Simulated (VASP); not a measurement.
These are PBE GGA, VASP's PBE PAW potentials (set 64) (plane waves; VASP) values and carry that method's errors.

VASP input:

File POSCAR:
```
Mg2Ge
1.0
  0.0000000000   3.0534515434   3.0534515434
  3.0534515434   0.0000000000   3.0534515434
  3.0534515434   3.0534515434   0.0000000000
Mg Ge
2 1
Cartesian
  1.5267257717   1.5267257717   1.5267257717
  4.5801773151   4.5801773151   4.5801773151
  0.0000000000   0.0000000000   0.0000000000
```

**INCAR**
```
# general
SYSTEM  = Mg2Ge
PREC    = Accurate
ENCUT   = 500   # plane-wave cut-off (eV)
LREAL   = .False.
LASPH   = .True.

# electronic loop
EDIFF   = 1E-6   # SCF stop (eV)
NELM    = 100   # most electronic steps
ALGO    = Normal
LMAXMIX = 4   # l cut-off of mixed one-centre charges

# smearing
ISMEAR  = 0   # Gaussian
SIGMA   = 0.05

# functional
GGA     = PE   # PBE

# ions
IBRION  = 2
NSW     = 40   # most ionic steps
ISIF    = 3
EDIFFG  = -0.02
PSTRESS = 200   # kbar

# output
LWAVE   = .False.
LCHARG  = .False.
```

KPOINTS:
```
K-points
0
G
  6 6 6
```

POTCAR, in this order: Mg Ge_d (PBE.64 set). Program: vasp_std.

The resulting files:

**OSZICAR**
```
       N       E                     dE             d eps       ncg     rms          rms(c)
DAV:   1     0.816560499032E+02    0.81656E+02   -0.90927E+03   431   0.234E+03
DAV:   2     0.144054870083E+01   -0.80216E+02   -0.77157E+02   421   0.428E+02
DAV:   3    -0.828036367576E+01   -0.97209E+01   -0.96608E+01   496   0.988E+01
DAV:   4    -0.856979303929E+01   -0.28943E+00   -0.28930E+00   486   0.178E+01
DAV:   5    -0.857569251626E+01   -0.58995E-02   -0.58994E-02   522   0.281E+00    0.353E+00
DAV:   6    -0.818002585752E+01    0.39567E+00   -0.51091E-01   491   0.429E+00    0.192E+00
DAV:   7    -0.808684828516E+01    0.93178E-01   -0.29322E-01   491   0.386E+00    0.521E-01
DAV:   8    -0.808712710953E+01   -0.27882E-03   -0.17688E-02   501   0.227E+00    0.140E-01
DAV:   9    -0.808706188436E+01    0.65225E-04   -0.16690E-03   506   0.631E-01    0.491E-02
DAV:  10    -0.808702699690E+01    0.34887E-04   -0.25353E-04   456   0.170E-01    0.137E-02
DAV:  11    -0.808703172219E+01   -0.47253E-05   -0.20586E-05   496   0.676E-02    0.852E-03
DAV:  12    -0.808702956572E+01    0.21565E-05   -0.14387E-05   496   0.267E-02    0.138E-03
DAV:  13    -0.808702943685E+01    0.12887E-06   -0.66853E-07   289   0.623E-03
   1 F= -.97943717E+00 E0= -.97904911E+00  d E =-.979437E+00
       N       E                     dE             d eps       ncg     rms          rms(c)
DAV:   1    -0.124075677535E+02   -0.43205E+01   -0.58546E+01   511   0.122E+02    0.143E+01
DAV:   2    -0.809575770222E+01    0.43118E+01   -0.93743E+00   481   0.782E+01    0.626E+00
DAV:   3    -0.712604166750E+01    0.96972E+00   -0.57047E-01   511   0.116E+01    0.242E+00
DAV:   4    -0.696965262787E+01    0.15639E+00   -0.71904E-02   431   0.329E+00    0.858E-01
DAV:   5    -0.696956591024E+01    0.86718E-04   -0.48085E-03   481   0.147E+00    0.241E-01
DAV:   6    -0.696925885354E+01    0.30706E-03   -0.47126E-04   535   0.301E-01    0.270E-02
DAV:   7    -0.696924644900E+01    0.12405E-04   -0.61487E-05   536   0.147E-01    0.177E-02
DAV:   8    -0.696924772287E+01   -0.12739E-05   -0.31862E-06   403   0.261E-02    0.450E-03
DAV:   9    -0.696924758215E+01    0.14072E-06   -0.10734E-07   253   0.416E-03
   2 F= -.10132714E+01 E0= -.10132672E+01  d E =-.338342E-01
       N       E                     dE             d eps       ncg     rms          rms(c)
DAV:   1    -0.874591521608E+01   -0.17767E+01   -0.16611E+01   511   0.918E+01    0.586E+00
DAV:   2    -0.788005055997E+01    0.86586E+00   -0.14173E+00   491   0.211E+01    0.300E+00
DAV:   3    -0.764795992250E+01    0.23209E+00   -0.32531E-01   506   0.930E+00    0.858E-01
DAV:   4    -0.762337234796E+01    0.24588E-01   -0.24951E-02   496   0.269E+00    0.325E-01
DAV:   5    -0.762248683022E+01    0.88552E-03   -0.84025E-04   499   0.323E-01    0.126E-01
DAV:   6    -0.762244269635E+01    0.44134E-04   -0.79394E-05   506   0.171E-01    0.175E-02
DAV:   7    -0.762243841327E+01    0.42831E-05   -0.41999E-06   418   0.236E-02    0.984E-03
DAV:   8    -0.762243838016E+01    0.33104E-07   -0.24026E-06   351   0.327E-02
   3 F= -.11520881E+01 E0= -.11519405E+01  d E =-.172651E+00
```

**OUTCAR**
```
------------------------ aborting loop because EDIFF is reached ----------------------------------------
  FORCE on cell =-STRESS in cart. coord.  units (eV):
  Direction    XX          YY          ZZ          XY          YZ          ZX
  --------------------------------------------------------------------------------------
  Total        6.4348581      6.4348581      6.4348581      0.0000000      0.0000000     -0.0000000
  in kB      198.9029290    198.9029290    198.9029290      0.0000000      0.0000000     -0.0000000
  external PRESSURE =      -1.0970710 kB  Pullay stress =     200.0000000 kB
  volume of cell :       51.83
      direct lattice vectors                 reciprocal lattice vectors
     0.000000000  2.959325896  2.959325896    -0.168957397  0.168957397  0.168957397
     2.959325896  0.000000000  2.959325896     0.168957397 -0.168957397  0.168957397
     2.959325896  2.959325896  0.000000000     0.168957397  0.168957397 -0.168957397
  FREE ENERGIE OF THE ION-ELECTRON SYSTEM (eV)
  ---------------------------------------------------
  free  energy   TOTEN  =        -7.6224383802 eV

  energy  without entropy=       -7.6221431559  energy(sigma->0) =       -7.62229077
  enthalpy is  TOTEN    =        -1.1520880986 eV   P V=        6.4703502815

 reached required accuracy - stopping structural energy minimisation
```
(Selected blocks of OUTCAR.)

File CONTCAR:
```
Mg2Ge
   1.00000000000000
     0.0000000000000000    2.9593258959815003    2.9593258959815003
     2.9593258959815003    0.0000000000000000    2.9593258959815003
     2.9593258959815003    2.9593258959815003    0.0000000000000000
  Mg              Ge
     2     1
Direct
     0.2500000000000000    0.2500000000000000    0.2500000000000000
     0.7500000000000000    0.7500000000000000    0.7500000000000000
     0.0000000000000000    0.0000000000000000    0.0000000000000000
```

Energy and stress use the plane-wave basis of the starting cell.

The compound is Mg2Ge in the antifluorite structure. This run relaxes it under an external pressure of 20 GPa. Symmetry was kept, so distortions that lower it aren't found. The k-mesh is coarse (spacing up to 0.31 per Å, 2π included), so the numbers may not be converged in it.
